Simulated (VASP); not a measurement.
# B2Pt3 (P6/mmm) in VASP: relaxation of cell and atoms with PBE

Aim: the relaxation of cell and atoms of B2Pt3 with PBE.

All numbers are computed with VASP 6.6.1; they aren't measurements. Logs are shortened: lines on timing, memory, paths and dates and some standing lists are left out, and cuts for length are marked.

### Step 1. The cell of the first run

Symmetry: P6/mmm, No. 191, hexagonal system. The conventional cell has a = 4.171 Å, b = 4.171 Å, c = 5.077 Å, α = 90.00°, β = 90.00°, γ = 120.00°. B (site symmetry 6/mmm) has 6 Pt at 2.09 Å and 2 B at 2.54 Å within 2.8 Å. B (site symmetry 6/mmm) has 2 B at 2.54 Å and 12 Pt at 3.29 Å within 3.3 Å. Within 2.8 Å of Pt (site symmetry mmm) lie 4 Pt at 2.09 Å and 2 B at 2.09 Å.

The cell was generated, and may not be a known phase.

### Step 2. Relaxation of cell and atoms, PBE

The input, INCAR:

```
SYSTEM = B2Pt3
ALGO = Normal ; EDIFF = 1E-7
EDIFFG = -0.08 ; ENCUT = 500
GGA = PE ; GGA_COMPAT = .FALSE.
IBRION = 2 ; ISIF = 3
ISMEAR = 0 ; LASPH = .TRUE.
LCHARG = .FALSE. ; LREAL = .FALSE.
LWAVE = .FALSE. ; NELM = 120
NELMIN = 4 ; NSW = 36
PREC = Accurate ; SIGMA = 0.2
```

The input, KPOINTS:

```
k-points
0
G
  5 5 3
  0 0 0
```

The input, POSCAR:

```
B2Pt3
1.0
    4.1709384400      0.0000000000      0.0000000000
   -2.0854692200      3.6121386400      0.0000000000
    0.0000000000      0.0000000000      5.0767809700
B Pt
2 3
Direct
    0.0000000000      0.0000000000      0.5000000000
    0.0000000000      0.0000000000      0.0000000000
    0.5000000000      0.0000000000      0.5000000000
    0.0000000000      0.5000000000      0.5000000000
    0.5000000000      0.5000000000      0.5000000000
```

Potentials or basis: VASP PAW PBE potentials, release 64 (B, Pt).

The run is started by

```sh
> cat potpaw_PBE.64/B/POTCAR potpaw_PBE.64/Pt/POTCAR > POTCAR
> mpirun -np 1 vasp_std > vasp.out
```

OUTCAR:

```text
SYSTEM = B2Pt3
   EDIFF = 1E-7
   EDIFFG = -0.08
   ENCUT = 500
   GGA = PE
   IBRION = 2
   ISIF = 3
   ISMEAR = 0
   LASPH = .TRUE.
   LREAL = .FALSE.
   NELM = 120
   NELMIN = 4
   NSW = 36
   PREC = Accurate

 ion  position               nearest neighbor table
   1  0.000  0.000  0.500-   4 2.09   5 2.09   4 2.09   5 2.09   3 2.09   3 2.09
   2  0.000  0.000  0.000-
   3  0.500  0.000  0.500-   4 2.09   5 2.09   5 2.09   4 2.09   1 2.09   1 2.09
   4  0.000  0.500  0.500-   1 2.09   3 2.09   1 2.09   3 2.09   5 2.09   5 2.09
   5  0.500  0.500  0.500-   1 2.09   3 2.09   3 2.09   1 2.09   4 2.09   4 2.09

  LATTYP: Found a hexagonal cell.
 ALAT       =     4.1709384400
 C/A-ratio  =     1.2171795492

  Lattice vectors:

 A1 = (   4.1709384400,   0.0000000000,   0.0000000000)
 A2 = (  -2.0854692200,   3.6121386400,   0.0000000000)
 A3 = (   0.0000000000,   0.0000000000,   5.0767809700)

Analysis of symmetry for initial positions (statically):
=====================================================================
 Subroutine PRICEL returns:
 Original cell was already a primitive cell.

 Routine SETGRP: Setting up the symmetry group for a
 hexagonal supercell.

 Subroutine GETGRP returns: Found 24 space group operations
 (whereof 24 operations were pure point group operations)
 out of a pool of 24 trial point group operations.

The static configuration has the point symmetry D_6h.

Analysis of symmetry for dynamics (positions and initial velocities):
=====================================================================
 Subroutine PRICEL returns:
 Original cell was already a primitive cell.

 Routine SETGRP: Setting up the symmetry group for a
 hexagonal supercell.

 Subroutine GETGRP returns: Found 24 space group operations
 (whereof 24 operations were pure point group operations)
 out of a pool of 24 trial point group operations.

The dynamic configuration has the point symmetry D_6h.

 Subroutine INISYM returns: Found 24 space group operations
 (whereof 24 operations are pure point group operations),
 and found     1 'primitive' translations

----------------------------------------------------------------------------------------

                                     Primitive cell

  volume of cell :      76.4868

[... 69 lines left out ...]
 SYSTEM =  B2Pt3
   PREC   = accura    normal or accurate (medium, high low for compatibility)
   ISTART =      0    job   : 0-new  1-cont  2-samecut
   ICHARG =      2    charge: 1-file 2-atom 10-const
   ISPIN  =      1    spin polarized calculation?
   LNONCOLLINEAR =      F non collinear calculations
   LSORBIT =      F    spin-orbit coupling
   LASPH  =      T    aspherical Exc in radial PAW
   ENCUT  =  500.0 eV  36.75 Ry    6.06 a.u.   7.60  7.60  9.26*2*pi/ulx,y,z
   NELM   =    120;   NELMIN=  4; NELMDL= -5     # of ELM steps
   EDIFF  = 0.1E-06   stopping-criterion for ELM
   LREAL  =      F    real-space projection
   EDIFFG = -.8E-01   stopping-criterion for IOM
   NSW    =     36    number of steps for IOM
   IBRION =      2    ionic relax: 0-MD 1-quasi-New 2-CG
   NFREE  =      1    steps in history (QN), initial steepest desc. (CG)
   ISIF   =      3    stress and relaxation
   ISYM   =      2    0-nonsym 1-usesym 2-fastsym
   POTIM  = 0.5000    time-step for ionic-motion
   TEBEG  =    0.0;   TEEND  =   0.0 temperature during run
   PSTRESS=    0.0 pullay stress
   NELECT =      36.0000    total number of electrons
   NUPDOWN=      -1.0000    fix difference up-down
   EMIN   =  10.00;   EMAX   =-10.00  energy-range for DOS
   EFERMI =   0.00;   METHOD = LEGACY
   ISMEAR =     0;   SIGMA  =   0.20  broadening in eV -4-tet -1-fermi 0-gaus
   EFERMI_NEDOS =   21; number of points for ismear=-14 and -15
   IALGO  =     38    algorithm
   IMIX   =      4    mixing-type and parameters
     AMIX     =   0.40;   BMIX     =  1.00
     AMIX_MAG =   1.60;   BMIX_MAG =  1.00
  volume/ion in A,a.u.               =      15.30       103.23
  Fermi-wavevector in a.u.,A,eV,Ry     =   1.273445  2.406462 22.064046  1.621662
  Thomas-Fermi vector in A             =   2.406268
   LORBIT       =      0    0 simple, 1 ext, 2 COOP (PROOUT), +10 PAW based schemes
   GGA     = PE    functional components
   LHFCALC =     F    Hartree Fock is set to
   AEXX    =    0.0000 exact exchange contribution
   IVDW    =     0    specifies the selected vdW correction
   LEPSILON=     F    determine dielectric tensor
   LRPA    =     F    only Hartree local field effects (RPA)
 conjugate gradient relaxation of ions
 non-spin polarized calculation
 Gauss-broadening in eV      SIGMA  =   0.20
  energy-cutoff  :      500.00
  volume of cell :       76.49
 maximum number of plane-waves:      1968
   NGX = 15   NGY = 15   NGZ = 19

--------------------------------------- Ionic step        1  -------------------------------------------

 number of electron      36.0000000 magnetization

 Free energy of the ion-electron system (eV)
  ---------------------------------------------------
  ext. energy  EPLUGINS =         0.00000000
  ---------------------------------------------------
  free energy    TOTEN  =        -6.87278804 eV

  energy without entropy =       -6.76342966  energy(sigma->0) =       -6.81810885

------------------------ aborting loop because EDIFF is reached ----------------------------------------

  FORCE on cell =-STRESS in cart. coord.  units (eV):
  Direction    XX          YY          ZZ          XY          YZ          ZX
  --------------------------------------------------------------------------------------
  -------------------------------------------------------------------------------------
  Total      108.6768244    108.6768240     -3.2988185     -0.0000000     -0.0000000      0.0000000
  in kB     2276.4646158   2276.4646074    -69.1006907     -0.0000000     -0.0000000      0.0000000
  external PRESSURE =    1494.6095108 kB  Pullay stress =       0.0000000 kB
[... 872 lines left out ...]
     21      15.3698      0.00000
     22      16.7886      0.00000

[... ionic steps 4 to 16 ...]

--------------------------------------- Ionic step       17  -------------------------------------------

 number of electron      36.0000018 magnetization

------------------------ aborting loop because EDIFF is reached ----------------------------------------
[... 73 lines left out ...]
--------------------------------------- Ionic step       19  -------------------------------------------

 number of electron      36.0000013 magnetization

 Free energy of the ion-electron system (eV)
  ---------------------------------------------------
  ext. energy  EPLUGINS =         0.00000000
  ---------------------------------------------------
  free energy    TOTEN  =       -28.38135145 eV

  energy without entropy =      -28.27164335  energy(sigma->0) =      -28.32649740

 E-fermi :   6.9983     XC(G=0): -11.9159

 val. band max:        6.9347956858   @ k =   0.4000   0.2000   0.0000
 cond. band min:       7.0272400723   @ k =   0.2000   0.2000   0.0000
 fundamental gap:      0.0924443866
 Fermi energy:         6.9982870149
[... 280 lines left out ...]
  FREE ENERGIE OF THE ION-ELECTRON SYSTEM (eV)
  ---------------------------------------------------
  free  energy   TOTEN  =       -28.3813514484 eV

  energy  without entropy=      -28.2716433471  energy(sigma->0) =      -28.32649740

 reached required accuracy - stopping structural energy minimisation
```

OSZICAR:

```text
N       E                     dE             d eps       ncg     rms          rms(c)
DAV:   1     0.230948968439E+03    0.23095E+03   -0.18157E+04   440   0.149E+03
DAV:   2    -0.115089986039E+00   -0.23106E+03   -0.22436E+03   524   0.309E+02
DAV:   3    -0.938023135348E+01   -0.92651E+01   -0.89915E+01   562   0.606E+01
[... 265 lines left out ...]
DAV:   4    -0.283813240121E+02    0.27702E-04   -0.63890E-04   514   0.135E-01    0.770E-02
DAV:   5    -0.283813484808E+02   -0.24469E-04   -0.55354E-05   490   0.453E-02    0.288E-02
DAV:   6    -0.283813510946E+02   -0.26138E-05   -0.16808E-05   518   0.287E-02    0.353E-03
DAV:   7    -0.283813514850E+02   -0.39040E-06   -0.87563E-07   482   0.599E-03    0.142E-03
DAV:   8    -0.283813514484E+02    0.36577E-07   -0.45892E-08   232   0.153E-03
  19 F= -.28381351E+02 E0= -.28326497E+02  d E =-.392269E-01
```

It took 7.7 min on 1 thread of Intel Xeon 8481C, shared host; peak memory 0.2 GiB.

What came out:

```yaml
Free_energy: -28.3814 eV
Relaxed_volume: 14.43 Å³/atom
Relaxed_cell: a = 5.166 Å, b = 5.166 Å, c = 3.123 Å, α = 90.00°, β = 90.00°, γ = 120.00°
Space_group_after_relaxing_to_0.1_Å: P6/mmm (No. 191)
Pressure_after_relaxing: 0.2 GPa
Band_gap_on_the_k_mesh: zero (bands 18 and 19 overlap by 0.40 eV)
```

Final structure:
```
B Pt
1.0
     5.16584    0.00000    0.00000
    -2.58292    4.47375    0.00000
     0.00000    0.00000    3.12256
B Pt
2 3
Direct
  0.00000 0.00000 0.50000
  0.00000 0.00000 0.00000
  0.50000 0.00000 0.50000
  0.00000 0.50000 0.50000
  0.50000 0.50000 0.50000
```

Levels at points of the mesh, in eV from the Fermi level:
```
           k point  band 16  band 17  band 18  band 19  band 20  band 21
(0.00, 0.00, 0.00)    -0.97    -0.11     0.26     0.26     1.48     1.91
```

Caveat: the k points lie up to 0.67 Å⁻¹ apart in the final cell; a cell axis changed by over 15 % at a fixed basis, so the end point is rough; spin-orbit coupling is left out, which moves the levels of the heavy elements.

The gap in the log of VASP goes by the Fermi energy; the results here count the filled bands.